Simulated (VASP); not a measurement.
Given:

```
FeO
1.0
    4.48695     2.49044     2.49044
    2.49044     4.48695     2.49044
    2.49044     2.49044     4.48695
Fe O
2 2
Direct
  0.00000   0.00000   0.00000
  0.50000   0.50000   0.50000
  0.25000   0.25000   0.25000
  0.75000   0.75000   0.75000
```
Starting moments (μB, in the order of the record's atoms Fe Fe O O): 3.3 -3.3 0.0 0.0.

Computed with optB86b-vdW, VASP's PBE PAW potentials (set 64) (plane waves; VASP). Run with 520 eV cut-off, 14×14×14 Γ-centred mesh, tetrahedra with Blöchl corrections, potentials Fe O.

Question: Predict the cell moment, energy per atom (σ→0), band gap (on the k-mesh) with the smallest direct gap where there is one.

Answer: 
```
Property                                                    Result
------------------------  ----------------------------------------
band gap (on the k-mesh)  none (metal, semimetal or under 0.01 eV)
cell moment                                                0.00 μB
energy per atom (σ→0)                               -5.592 eV/atom
```

Question: Give the moment on each site (PAW-sphere projection).

Answer: 
```
site  moment (μB)
----  -----------
Fe1          3.34
Fe2         -3.34
O3           0.00
O4           0.00
```

Only differences to runs with the same potentials and settings are physical.

The compound is FeO in the rock salt, AFM-II order structure. It was relaxed first, which changed the volume by -7 %.
